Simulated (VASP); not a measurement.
# 1T-HfS2 monolayer under biaxial strain, part 4 of 7

Aim: strain 1T-HfS2 monolayer in both directions of its plane and follow energy, thickness and gap.

VASP 6.6.1, plane waves and PAW; the level of theory is named at each step.

So far, gap on the k-mesh (eV): step 2 (relaxing the monolayer) 1.18; step 3 (a second relaxation) 1.18; step 5 (strained, atoms relaxed, biaxial strain -0.04) 0.593.

## Step 8: Strained, levels with spin-orbit coupling, biaxial strain -0.03

This step: PBE with D3(BJ), spin-orbit coupling; plane waves and PAW (Hf, S) (VASP 6.6.1).

Contents of INCAR:

```
SYSTEM = HfS2
PREC = Normal
ENCUT = 350
EDIFF = 1E-06
NELM = 120
ISMEAR = 0
SIGMA = 0.03
LREAL = .FALSE.
ALGO = Fast
GGA = PE
IVDW = 12
LNONCOLLINEAR = .TRUE.
MAGMOM = 0 0 0 0 0 0 0 0 0
NBANDS = 28
GGA_COMPAT = .FALSE.
LASPH = .TRUE.
LSORBIT = .TRUE.
LMAXMIX = 4
LWAVE = .FALSE.
LCHARG = .FALSE.
KPAR = 4
IDIPOL = 3
LDIPOL = .TRUE.
DIPOL = 0.5 0.5 0.5
LVHAR = .TRUE.
LVACPOTAV = .TRUE.
```

Contents of POSCAR:

```
HfS2
1.0
    3.4939211786      0.0000000000      0.0000000000
   -1.7469605894      3.0258244996      0.0000000000
    0.0000000000      0.0000000000     22.0000000000
Hf S
1 2
Direct
    0.0000000000      0.0000000000      0.5000000000
    0.3333333333      0.6666666667      0.4316272763
    0.6666666667      0.3333333333      0.5683727237
```

Contents of KPOINTS:

```
Automatic mesh
0
Gamma
12 12 1
0 0 0
```

Contents of KPOINTS_OPT:

```
Line mode
14
Line-mode
Reciprocal
  0.00000000   0.00000000   0.00000000 GAMMA
  0.50000000   0.00000000   0.00000000 M

  0.50000000   0.00000000   0.00000000 M
  0.33333333   0.33333333   0.00000000 K

  0.33333333   0.33333333   0.00000000 K
  0.00000000   0.00000000   0.00000000 GAMMA
```

PAW data sets: Hf and S (PBE family, release 64).

Command:

```
$ mpirun -np 4 vasp_ncl
```

The log of the run:

```text
[... set-up lines as in an earlier step ...]
 entering main loop
       N       E                     dE             d eps       ncg     rms          rms(c)
DAV:   1     0.989378068353E+02    0.98938E+02   -0.40950E+03  1080   0.595E+02
DAV:   2    -0.881409544066E+01   -0.10775E+03   -0.10184E+03  1676   0.146E+02
DAV:   3    -0.241584211503E+02   -0.15344E+02   -0.15156E+02  1440   0.631E+01
DAV:   4    -0.245950785187E+02   -0.43666E+00   -0.43490E+00  1492   0.131E+01
[...]
RMM:  21    -0.229206745460E+02   -0.89747E-05   -0.88457E-07  1095   0.426E-03    0.210E-03
RMM:  22    -0.229206759698E+02   -0.14238E-05   -0.12495E-07   897   0.209E-03    0.119E-03
RMM:  23    -0.229206766012E+02   -0.63143E-06   -0.14301E-07   918   0.173E-03
 [... a notice as in an earlier step ...]

   1 F= -.23653533E+02 E0= -.23653533E+02  d E =-.336798E-16  mag=    -0.0000     0.0000     0.0000
 Start KPOINTS_OPT (optional k-point list driver)
k-point batch [1-19\42]
       N       E                     dE             ncg
DAV:   1    -0.290500634588E+03   -0.52841E+04     1064
DAV:   2    -0.219361928265E+04   -0.19031E+04     1632
DAV:   3    -0.248679651177E+04   -0.29318E+03     1448
DAV:   4    -0.249496558426E+04   -0.81691E+01     1520
DAV:   5    -0.249520610638E+04   -0.24052E+00     1608
DAV:   6    -0.249521143039E+04   -0.53240E-02     1536
DAV:   7    -0.249521168229E+04   -0.25190E-03     1656
DAV:   8    -0.249521168748E+04   -0.51889E-05     1324
DAV:   9    -0.249521168780E+04   -0.31962E-06     1180
[...]
k-point batch [39-42\42]
       N       E                     dE             ncg
DAV:   1     0.558374897349E+04   -0.14998E+03      224
DAV:   2     0.524445969006E+04   -0.33929E+03      360
DAV:   3     0.518185606742E+04   -0.62604E+02      296
DAV:   4     0.517976693006E+04   -0.20891E+01      352
DAV:   5     0.517971436731E+04   -0.52563E-01      344
DAV:   6     0.517971352392E+04   -0.84339E-03      368
DAV:   7     0.517971349760E+04   -0.26324E-04      344
DAV:   8     0.517971349709E+04   -0.50867E-06      304
```

Wall time 45 s (4 MPI ranks of AMD EPYC 9R45, shared host); peak memory 1.7 GiB.

From OUTCAR (step 8):

```text
 Edisp (eV)   -0.73286

  Total       2.23601     2.23601    -0.06771    -0.00000    -0.00000    -0.00000
  in kB      15.40296    15.40296    -0.46643    -0.00000    -0.00000    -0.00000
  external pressure =       10.11 kB  Pullay stress =        0.00 kB

 POSITION                                       TOTAL-FORCE (eV/Angst)
 -----------------------------------------------------------------------------------
      0.00000      0.00000     11.00000         0.000000      0.000000      0.000000
     -0.00000      2.01722      9.49580        -0.000000      0.000000      0.012046
      1.74696      1.00861     12.50420         0.000000      0.000000     -0.012046
 -----------------------------------------------------------------------------------
    total drift:                               -0.000000      0.000000     -0.000000

  FREE ENERGIE OF THE ION-ELECTRON SYSTEM (eV)
  ---------------------------------------------------
  free  energy   TOTEN  =       -23.6535326683 eV

  energy  without entropy=      -23.6535326683  energy(sigma->0) =      -23.65353267

[... 2 parts as in an earlier step ...]

[... 1 further part left out ...]
[key lines of the parts left out:]
E-fermi :  -3.0802
```

## Step 9: Strained, atoms relaxed, biaxial strain -0.02

This step: PBE with D3(BJ); plane waves and PAW (Hf, S) (VASP 6.6.1).

Contents of INCAR:

```
SYSTEM = HfS2
PREC = Normal
ENCUT = 350
EDIFF = 1E-06
NELM = 120
ISMEAR = 0
SIGMA = 0.03
LREAL = .FALSE.
ALGO = Fast
GGA = PE
IVDW = 12
NBANDS = 14
LASPH = .TRUE.
LORBIT = 11
LWAVE = .FALSE.
LCHARG = .FALSE.
KPAR = 4
IBRION = 2
NSW = 30
ISIF = 2
EDIFFG = -0.015
POTIM = 0.4
MAXMIX = 40
IDIPOL = 3
LDIPOL = .TRUE.
DIPOL = 0.5 0.5 0.5
```

Contents of POSCAR:

```
HfS2
1.0
    3.5299409846      0.0000000000      0.0000000000
   -1.7649704923      3.0570185666      0.0000000000
    0.0000000000      0.0000000000     22.0000000000
Hf S
1 2
Direct
    0.0000000000      0.0000000000      0.5000000000
    0.3333333333      0.6666666667      0.4338716141
    0.6666666667      0.3333333333      0.5661283859
```

KPOINTS is that of step 8.

Command:

```
$ mpirun -np 4 vasp_std
```

The log of the run:

```text
[... set-up lines as in an earlier step ...]
 entering main loop
       N       E                     dE             d eps       ncg     rms          rms(c)
DAV:   1     0.947487357581E+02    0.94749E+02   -0.41184E+03   532   0.592E+02
DAV:   2    -0.112020476171E+02   -0.10595E+03   -0.98495E+02   904   0.137E+02
DAV:   3    -0.242751067694E+02   -0.13073E+02   -0.12926E+02   736   0.580E+01
DAV:   4    -0.245964873847E+02   -0.32138E+00   -0.32005E+00   746   0.111E+01
[...]
RMM:  20    -0.228700415337E+02   -0.37678E-05   -0.35549E-07   381   0.282E-03    0.475E-04
RMM:  21    -0.228700446618E+02   -0.31281E-05   -0.15838E-07   322   0.178E-03    0.560E-04
RMM:  22    -0.228700449579E+02   -0.29612E-06   -0.27107E-08   246   0.118E-03
   1 F= -.23594266E+02 E0= -.23594266E+02  d E =-.235943E+02
[...]
N       E                     dE             d eps       ncg     rms          rms(c)
DAV:   1    -0.228822276254E+02   -0.12183E-01   -0.64886E-01   718   0.434E+00    0.656E-01
[...]
2 F= -.23606106E+02 E0= -.23606106E+02  d E =-.118405E-01
 trial-energy change:   -0.011840  1 .order   -0.011876   -0.016265   -0.007487
 step:   1.8939(harm=  1.8529)  dis= 0.03355  next Energy=   -23.609427 (dE=-0.152E-01)
[...]
N       E                     dE             d eps       ncg     rms          rms(c)
DAV:   1    -0.228884390939E+02   -0.38436E-02   -0.51884E-01   586   0.388E+00    0.587E-01
RMM:   2    -0.228898083770E+02   -0.13693E-02   -0.20661E-02   533   0.974E-01    0.219E-01
RMM:   3    -0.228901814332E+02   -0.37306E-03   -0.35673E-03   543   0.411E-01    0.572E-02
RMM:   4    -0.228902675862E+02   -0.86153E-04   -0.75861E-04   567   0.186E-01    0.268E-02
RMM:   5    -0.228902862086E+02   -0.18622E-04   -0.16149E-04   581   0.790E-02    0.476E-02
RMM:   6    -0.228902867400E+02   -0.53138E-06   -0.17832E-05   538   0.262E-02    0.519E-02
RMM:   7    -0.228902840648E+02    0.26752E-05   -0.36233E-06   452   0.110E-02    0.352E-02
RMM:   8    -0.228902849648E+02   -0.90002E-06   -0.16558E-05   531   0.194E-02    0.721E-03
RMM:   9    -0.228902854588E+02   -0.49402E-06   -0.34740E-06   455   0.124E-02
   3 F= -.23609356E+02 E0= -.23609356E+02  d E =-.150900E-01
[...]
reached required accuracy - stopping structural energy minimisation
```

Wall time 14 s (4 MPI ranks); peak memory 0.71 GiB.

From OUTCAR (step 9):

```text
 Edisp (eV)   -0.72151

 Edisp (eV)   -0.71907

  Total       1.49992     1.49992    -0.03494    -0.00000     0.00000    -0.00000
  in kB      10.12258    10.12258    -0.23579    -0.00000     0.00000    -0.00000
  external pressure =        6.67 kB  Pullay stress =        0.00 kB

 POSITION                                       TOTAL-FORCE (eV/Angst)
 -----------------------------------------------------------------------------------
      0.00000      0.00000     11.00000         0.000000     -0.000000      0.000000
     -0.00000      2.03801      9.51162        -0.000000      0.000000      0.002483
      1.76497      1.01901     12.48838         0.000000     -0.000000     -0.002483
 -----------------------------------------------------------------------------------
    total drift:                               -0.000000     -0.000000     -0.000000

  FREE ENERGIE OF THE ION-ELECTRON SYSTEM (eV)
  ---------------------------------------------------
  free  energy   TOTEN  =       -23.6093559313 eV

  energy  without entropy=      -23.6093559313  energy(sigma->0) =      -23.60935593

[... 2 parts as in an earlier step ...]

[... 2 further parts left out ...]
[key lines of the parts left out:]
E-fermi :  -3.3153
```

Relaxation path:

```tsv
step	energy less that of the first step (eV)	largest force (eV/Å)
1	0.0000	0.4590
2	-0.0118	0.2113
3	-0.0151	0.0025
```

The atoms that moved most (Å):

```tsv
atom	dx	dy	dz	length
S2	0.000	0.000	-0.034	0.034
S3	0.000	0.000	0.034	0.034
```

Final coordinates:

```xyz
3
Lattice="3.5299 0.0000 0.0000 -1.7650 3.0570 0.0000 0.0000 0.0000 22.0000" Properties=species:S:1:pos:R:3
Hf    0.0000    0.0000   11.0000
S     0.0000    2.0380    9.5116
S     1.7650    1.0190   12.4884
```

The run ended after 3 ionic steps, 0.015 eV below its first step, once the forces on the free atoms met EDIFFG = -0.015.

## Step 10: Strained, levels with spin-orbit coupling, biaxial strain -0.02

This step: PBE with D3(BJ), spin-orbit coupling; plane waves and PAW (Hf, S) (VASP 6.6.1).

Contents of INCAR:

```
SYSTEM = HfS2
PREC = Normal
ENCUT = 350
EDIFF = 1E-06
NELM = 120
ISMEAR = 0
SIGMA = 0.03
LREAL = .FALSE.
ALGO = Fast
GGA = PE
IVDW = 12
LNONCOLLINEAR = .TRUE.
MAGMOM = 0 0 0 0 0 0 0 0 0
NBANDS = 28
GGA_COMPAT = .FALSE.
LASPH = .TRUE.
LSORBIT = .TRUE.
LMAXMIX = 4
LWAVE = .FALSE.
LCHARG = .FALSE.
KPAR = 4
IDIPOL = 3
LDIPOL = .TRUE.
DIPOL = 0.5 0.5 0.5
LVHAR = .TRUE.
LVACPOTAV = .TRUE.
```

Contents of POSCAR:

```
HfS2
1.0
    3.5299409846      0.0000000000      0.0000000000
   -1.7649704923      3.0570185666      0.0000000000
    0.0000000000      0.0000000000     22.0000000000
Hf S
1 2
Direct
    0.0000000000      0.0000000000      0.5000000000
    0.3333333333      0.6666666667      0.4323464956
    0.6666666667      0.3333333333      0.5676535044
```

KPOINTS is that of step 9.

KPOINTS_OPT is that of step 8.

Command:

```
$ mpirun -np 4 vasp_ncl
```

The log of the run:

```text
[... set-up lines as in an earlier step ...]
 entering main loop
       N       E                     dE             d eps       ncg     rms          rms(c)
DAV:   1     0.978729442687E+02    0.97873E+02   -0.40822E+03  1088   0.596E+02
DAV:   2    -0.835489606952E+01   -0.10623E+03   -0.10016E+03  1660   0.146E+02
DAV:   3    -0.242337929985E+02   -0.15879E+02   -0.15692E+02  1404   0.636E+01
DAV:   4    -0.246973653162E+02   -0.46357E+00   -0.46157E+00  1476   0.135E+01
[...]
RMM:  20    -0.229730088128E+02   -0.22778E-04   -0.76879E-07  1053   0.435E-03    0.370E-03
RMM:  21    -0.229730217327E+02   -0.12920E-04   -0.12736E-06  1135   0.522E-03    0.273E-03
RMM:  22    -0.229730225969E+02   -0.86423E-06   -0.16863E-07   897   0.251E-03
 [... a notice as in an earlier step ...]

   1 F= -.23692093E+02 E0= -.23692093E+02  d E =-.650287E-14  mag=    -0.0000     0.0000     0.0000
 Start KPOINTS_OPT (optional k-point list driver)
k-point batch [1-19\42]
       N       E                     dE             ncg
DAV:   1    -0.314150150510E+03   -0.52041E+04     1080
DAV:   2    -0.221445671729E+04   -0.19003E+04     1672
DAV:   3    -0.250431609930E+04   -0.28986E+03     1464
DAV:   4    -0.251216101017E+04   -0.78449E+01     1552
DAV:   5    -0.251237190640E+04   -0.21090E+00     1564
DAV:   6    -0.251237819667E+04   -0.62903E-02     1548
DAV:   7    -0.251237846848E+04   -0.27181E-03     1660
DAV:   8    -0.251237847409E+04   -0.56100E-05     1340
DAV:   9    -0.251237847442E+04   -0.33034E-06     1164
[...]
k-point batch [39-42\42]
       N       E                     dE             ncg
DAV:   1     0.546916516766E+04   -0.16854E+03      248
DAV:   2     0.513991373106E+04   -0.32925E+03      352
DAV:   3     0.508335641585E+04   -0.56557E+02      284
DAV:   4     0.508162915254E+04   -0.17273E+01      344
DAV:   5     0.508158582277E+04   -0.43330E-01      352
DAV:   6     0.508158464848E+04   -0.11743E-02      352
DAV:   7     0.508158463275E+04   -0.15730E-04      340
DAV:   8     0.508158463209E+04   -0.66195E-06      312
```

Run time: 43 s. Hardware: 4 MPI ranks; peak memory 1.7 GiB; 2.5 min of CPU time.

Parts of OUTCAR (step 10):

```text
 Edisp (eV)   -0.71907

  Total       1.43227     1.43227    -0.07783    -0.00000    -0.00000    -0.00000
  in kB       9.66602     9.66602    -0.52526    -0.00000    -0.00000    -0.00000
  external pressure =        6.27 kB  Pullay stress =        0.00 kB

 POSITION                                       TOTAL-FORCE (eV/Angst)
 -----------------------------------------------------------------------------------
      0.00000      0.00000     11.00000         0.000000      0.000000     -0.000000
     -0.00000      2.03801      9.51162         0.000000     -0.000000      0.016038
      1.76497      1.01901     12.48838        -0.000000      0.000000     -0.016038
 -----------------------------------------------------------------------------------
    total drift:                               -0.000000      0.000000      0.000000

  FREE ENERGIE OF THE ION-ELECTRON SYSTEM (eV)
  ---------------------------------------------------
  free  energy   TOTEN  =       -23.6920930693 eV

  energy  without entropy=      -23.6920930693  energy(sigma->0) =      -23.69209307

[... 2 parts as in an earlier step ...]

[... 1 further part left out ...]
[key lines of the parts left out:]
E-fermi :  -3.2378
```

## Step 11: Strained, atoms relaxed, biaxial strain -0.01

This step: PBE with D3(BJ); plane waves and PAW (Hf, S) (VASP 6.6.1).

Contents of INCAR:

```
SYSTEM = HfS2
PREC = Normal
ENCUT = 350
EDIFF = 1E-06
NELM = 120
ISMEAR = 0
SIGMA = 0.03
LREAL = .FALSE.
ALGO = Fast
GGA = PE
IVDW = 12
NBANDS = 14
LASPH = .TRUE.
LORBIT = 11
LWAVE = .FALSE.
LCHARG = .FALSE.
KPAR = 4
IBRION = 2
NSW = 30
ISIF = 2
EDIFFG = -0.015
POTIM = 0.4
MAXMIX = 40
IDIPOL = 3
LDIPOL = .TRUE.
DIPOL = 0.5 0.5 0.5
```

Contents of POSCAR:

```
HfS2
1.0
    3.5659607905      0.0000000000      0.0000000000
   -1.7829803953      3.0882126336      0.0000000000
    0.0000000000      0.0000000000     22.0000000000
Hf S
1 2
Direct
    0.0000000000      0.0000000000      0.5000000000
    0.3333333333      0.6666666667      0.4338716141
    0.6666666667      0.3333333333      0.5661283859
```

KPOINTS is that of step 10.

Command:

```
$ mpirun -np 4 vasp_std
```

The log of the run:

```text
[... set-up lines as in an earlier step ...]
 entering main loop
       N       E                     dE             d eps       ncg     rms          rms(c)
DAV:   1     0.988596289974E+02    0.98860E+02   -0.40964E+03   532   0.589E+02
DAV:   2    -0.106117762843E+02   -0.10947E+03   -0.10252E+03   950   0.136E+02
DAV:   3    -0.243735347888E+02   -0.13762E+02   -0.13604E+02   724   0.587E+01
DAV:   4    -0.247094212970E+02   -0.33589E+00   -0.33519E+00   718   0.114E+01
[...]
RMM:  19    -0.229206211026E+02   -0.10782E-04   -0.83806E-07   387   0.426E-03    0.780E-04
RMM:  20    -0.229206249924E+02   -0.38898E-05   -0.26084E-07   372   0.255E-03    0.903E-04
RMM:  21    -0.229206256124E+02   -0.62001E-06   -0.75940E-08   291   0.154E-03
   1 F= -.23628903E+02 E0= -.23628903E+02  d E =-.236289E+02
[...]
N       E                     dE             d eps       ncg     rms          rms(c)
DAV:   1    -0.229241714990E+02   -0.35465E-02   -0.15416E-01   748   0.211E+00    0.314E-01
[...]
RMM:   6    -0.229247602546E+02    0.18427E-05   -0.34856E-05   532   0.383E-02    0.985E-02
RMM:   7    -0.229247625453E+02   -0.22907E-05   -0.99070E-06   527   0.183E-02    0.626E-02
RMM:   8    -0.229247630371E+02   -0.49187E-06   -0.78507E-06   532   0.152E-02
   2 F= -.23631748E+02 E0= -.23631748E+02  d E =-.284516E-02
 trial-energy change:   -0.002845  1 .order   -0.002834   -0.003856   -0.001813
 step:   1.8382(harm=  1.8875)  dis= 0.01586  next Energy=   -23.632514 (dE=-0.361E-02)
[...]
N       E                     dE             d eps       ncg     rms          rms(c)
DAV:   1    -0.229263450635E+02   -0.15825E-02   -0.10978E-01   598   0.178E+00    0.257E-01
RMM:   2    -0.229266260627E+02   -0.28100E-03   -0.42993E-03   532   0.448E-01    0.762E-02
RMM:   3    -0.229267193031E+02   -0.93240E-04   -0.87220E-04   547   0.195E-01    0.837E-02
RMM:   4    -0.229267262159E+02   -0.69128E-05   -0.12673E-04   548   0.834E-02    0.343E-02
RMM:   5    -0.229267300446E+02   -0.38287E-05   -0.35448E-05   567   0.389E-02    0.351E-02
RMM:   6    -0.229267303325E+02   -0.28785E-06   -0.38569E-06   438   0.122E-02
   3 F= -.23632628E+02 E0= -.23632628E+02  d E =-.372557E-02
[...]
reached required accuracy - stopping structural energy minimisation
```

Elapsed: 11 s, on 4 MPI ranks; peak memory 0.7 GiB.

OUTCAR, selected parts (step 11):

```text
 Edisp (eV)   -0.70698

 Edisp (eV)   -0.70590

  Total       0.76826     0.76826     0.00840    -0.00000     0.00000     0.00000
  in kB       5.08056     5.08056     0.05555    -0.00000     0.00000     0.00000
  external pressure =        3.41 kB  Pullay stress =        0.00 kB

 POSITION                                       TOTAL-FORCE (eV/Angst)
 -----------------------------------------------------------------------------------
      0.00000      0.00000     11.00000         0.000000      0.000000      0.000000
     -0.00000      2.05881      9.52932         0.000000      0.000000     -0.013764
      1.78298      1.02940     12.47068        -0.000000     -0.000000      0.013764
 -----------------------------------------------------------------------------------
    total drift:                               -0.000000      0.000000     -0.000000

  FREE ENERGIE OF THE ION-ELECTRON SYSTEM (eV)
  ---------------------------------------------------
  free  energy   TOTEN  =       -23.6326280750 eV

  energy  without entropy=      -23.6326280750  energy(sigma->0) =      -23.63262807

[... 2 parts as in an earlier step ...]

[... 2 further parts left out ...]
[key lines of the parts left out:]
E-fermi :  -3.4353
```

Step by step:

```tsv
step	energy less that of the first step (eV)	largest force (eV/Å)
1	0.0000	0.2235
2	-0.0028	0.1051
3	-0.0037	0.0138
```

The atoms that moved most (Å):

```tsv
atom	dx	dy	dz	length
S2	0.000	0.000	-0.016	0.016
S3	0.000	0.000	0.016	0.016
```

The relaxed structure:

```
Hf S
1.0
     3.56596    0.00000    0.00000
    -1.78298    3.08821    0.00000
     0.00000    0.00000   22.00000
Hf S
1 2
Direct
  0.00000 0.00000 0.50000
  0.33333 0.66667 0.43315
  0.66667 0.33333 0.56685
```

The run ended after 3 ionic steps, 0.004 eV below its first step, once the forces on the free atoms met EDIFFG = -0.015.

(Part 4 of 7 ends here.)

[Lines on the potential files, build, host, timing and source positions are cut from VASP's logs without a mark.]

[Logs are printed without paths, hosts, clocks, repeated set-up lines and the standing remarks that a program may print on its own settings, such as how far it seeks lower states.]

[Hosts, paths, dates, database ids (printed as entryN), source tags and the programs' standing remarks are cut or masked in the printed files.]

[Runs that stopped without an error message from VASP are left out.]

[In band tables of VASP the shares of atoms and orbitals are scaled to a sum of 1 inside the atoms' spheres.]
